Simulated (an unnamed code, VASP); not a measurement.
HfGe4 in VASP and in the unnamed code

```
CELL_PARAMETERS angstrom
-2.85069 2.85069 2.85069
2.85069 -2.85069 2.85069
2.85069 2.85069 -2.85069
ATOMIC_POSITIONS crystal
Hf 0.00000 0.00000 0.00000
Ge 0.00000 0.00000 0.50000
Ge 0.50000 0.00000 0.00000
Ge 0.50000 0.50000 0.50000
Ge 0.00000 0.50000 0.00000
```

Change from the starting cell: species swapped into the NiHg4 type (Im-3m, No. 229).

Alike in both runs: task relaxation of cell and atoms; functional PBE; k mesh 4 × 4 × 4; occupations gaussian, width 0.1 eV; no spin polarisation.

|  | VASP | unnamed code |
| --- | --- | --- |
| version | VASP 6.6.1 | unnamed code |
| potentials or method | VASP PAW PBE potentials, release 64 (Hf_pv, Ge_d) | scalar-relativistic, plane waves, PAW |
| plane-wave cutoff (eV) | 600 | 420 |
| valence electrons in the cell | 66 | 82 |

VASP gave:

| Quantity | Value |
| --- | --- |
| gap on the k mesh at the Fermi level, each at its own relaxed structure (eV) | none |
| relaxed volume (Å³/atom) | 23.37 |
| relaxed cell length with the largest relative difference (Å) | 5.334 |
| energy change over the relaxation (meV/atom) | -316 |

What did the unnamed code give for the same quantities?

gap on the k mesh at the Fermi level, each at its own relaxed structure (eV): none; relaxed volume (Å³/atom): 23.34; relaxed cell length with the largest relative difference (Å): 5.332; energy change over the relaxation (meV/atom): -309.

A gap of «none» marks a metal or a gap that the smearing closes. The two sets of potentials don't hold the same shells in valence.

Caveats: the k mesh is coarse (spacing up to 0.39 Å⁻¹), so the values aren't converged; the volume moved by over 15 % (VASP). Spin-orbit coupling is left out, which matters for the levels of Hf.

Cost of the runs:

|  | VASP | unnamed code |
| --- | --- | --- |
| wall time | not given | 14 s |
| run on | 1 core | 1 thread |
| processor | AMD EPYC 9R45 (Zen 5) | Intel Xeon Platinum 8488C (Sapphire Rapids) |
| launch command | `mpirun -np 1 vasp_std > vasp.out` | `dft run input.yaml --threads 1 --pin off --max-ram 2048MiB --backend cpu --events-out ev --progress --plain --runs-dir out` |

Each time is that of a single run on a shared host, so it is rough. The unnamed code's time covers its whole relaxation, of 7 steps. The unnamed code was a development build.
